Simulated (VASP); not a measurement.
These are PBEsol GGA, VASP's PBE PAW potentials (set 64) (plane waves; VASP) values and carry that method's errors.

VASP input:

File POSCAR:
```
IrO2
1
    4.4861766340     0.0000000000     0.0000000000
    0.0000000000     4.4861766340     0.0000000000
    0.0000000000     0.0000000000     3.1623835552
Ir O
2 4
Direct
  0.0000000000   0.0000000000   0.0000000000
  0.5000000000   0.5000000000   0.5000000000
  0.3086788686   0.3086788686   0.0000000000
  0.8086788686   0.1913211314   0.5000000000
  0.1913211314   0.8086788686   0.5000000000
  0.6913211314   0.6913211314   0.0000000000
```

KPOINTS:
```
k-points along high-symmetry lines
10
Line-mode
Reciprocal
  0.000000   0.000000   0.000000 ! GAMMA
  0.000000   0.500000   0.000000 ! X

  0.000000   0.500000   0.000000 ! X
  0.500000   0.500000   0.000000 ! M

  0.500000   0.500000   0.000000 ! M
  0.000000   0.000000   0.000000 ! GAMMA

  0.000000   0.000000   0.000000 ! GAMMA
  0.000000   0.000000   0.500000 ! Z

  0.000000   0.000000   0.500000 ! Z
  0.000000   0.500000   0.500000 ! R

  0.000000   0.500000   0.500000 ! R
  0.500000   0.500000   0.500000 ! A

  0.500000   0.500000   0.500000 ! A
  0.000000   0.000000   0.500000 ! Z

  0.000000   0.500000   0.000000 ! X
  0.000000   0.500000   0.500000 ! R

  0.500000   0.500000   0.000000 ! M
  0.500000   0.500000   0.500000 ! A
```

**INCAR**
```
ALGO  =  Normal
EDIFF  =  1E-7
ENCUT  =  520
GGA  =  PS
ICHARG  =  11
ISMEAR  =  0
LASPH  =  .TRUE.
LCHARG  =  .FALSE.
LMAXMIX  =  6
LORBIT  =  11
LREAL  =  .FALSE.
LWAVE  =  .FALSE.
NELM  =  100
PREC  =  Accurate
SIGMA  =  0.05
SYSTEM  =  IrO2
```

POTCAR, in this order: Ir O (PBE.64 set). Program: vasp_std. Read from the step before: CHGCAR.

The run wrote:

**OSZICAR**
```
       N       E                     dE             d eps       ncg     rms          rms(c)
DAV:   1     0.452898494604E+03    0.45290E+03   -0.21715E+04  4500   0.168E+03
DAV:   2     0.203205433671E+01   -0.45087E+03   -0.44115E+03  4714   0.469E+02
DAV:   3    -0.440035761625E+02   -0.46036E+02   -0.44326E+02  6052   0.148E+02
DAV:   4    -0.456656041993E+02   -0.16620E+01   -0.16459E+01  5400   0.290E+01
DAV:   5    -0.457175108614E+02   -0.51907E-01   -0.51815E-01  6422   0.463E+00
DAV:   6    -0.457184793575E+02   -0.96850E-03   -0.96827E-03  5773   0.555E-01
DAV:   7    -0.457185033511E+02   -0.23994E-04   -0.23991E-04  6559   0.771E-02
DAV:   8    -0.457185038367E+02   -0.48569E-06   -0.48570E-06  5561   0.885E-03
DAV:   9    -0.457185038597E+02   -0.22967E-07   -0.22819E-07  4590   0.148E-03
   1 F= -.45718504E+02 E0= -.45717118E+02  d E =-.277191E-02
```

**OUTCAR**
```
 val. band max:        6.2665124141   @ k =   0.3333   0.5000   0.0000

 cond. band min:       6.2860721026   @ k =   0.3889   0.3889   0.5000



 k-point     1 :       0.0000    0.0000    0.0000
  band No.  band energies     occupation
      1     -15.1043      2.00000
      2     -13.8623      2.00000
      3     -12.7374      2.00000
      4     -12.7374      2.00000
      5      -3.8348      2.00000
      6      -3.5891      2.00000
      7      -1.9562      2.00000
      8      -1.9562      2.00000
      9      -1.8547      2.00000
     10       0.8978      2.00000
     11       1.1914      2.00000
     12       1.1914      2.00000
     13       2.5208      2.00000
     14       3.2214      2.00000
     15       3.2214      2.00000
     16       3.5196      2.00000
     17       3.6784      2.00000
     18       3.6784      2.00000
     19       3.7715      2.00000
     20       3.8422      2.00000
     21       3.9249      2.00000
     22       6.9018      0.00000
     23       7.4273      0.00000
     24      10.3040      0.00000
     25      10.3364      0.00000

 k-point     2 :       0.0000    0.0556    0.0000
  band No.  band energies     occupation
      1     -15.0918      2.00000
      2     -13.8604      2.00000
      3     -12.7551      2.00000
      4     -12.7453      2.00000
      5      -3.8018      2.00000
      6      -3.5644      2.00000
      7      -1.9535      2.00000
      8      -1.9519      2.00000
      9      -1.8332      2.00000
     10       0.8845      2.00000
     11       1.1325      2.00000
     12       1.1517      2.00000
     13       2.4446      2.00000
     14       3.0749      2.00000
     15       3.1541      2.00000
     16       3.5732      2.00000
     17       3.7094      2.00000
     18       3.7531      2.00000
     19       3.8256      2.00000
     20       3.8736      2.00000
     21       3.9896      2.00000
     22       6.9581      0.00000
     23       7.4016      0.00000
     24      10.3211      0.00000
...
```

The density is held fixed in this step, so its total energy and stress have no physical meaning. Unless said otherwise, spin-orbit coupling is left out, though it shifts the bands of the heavy elements here.

The compound is IrO2 in the rutile structure. It was relaxed first.
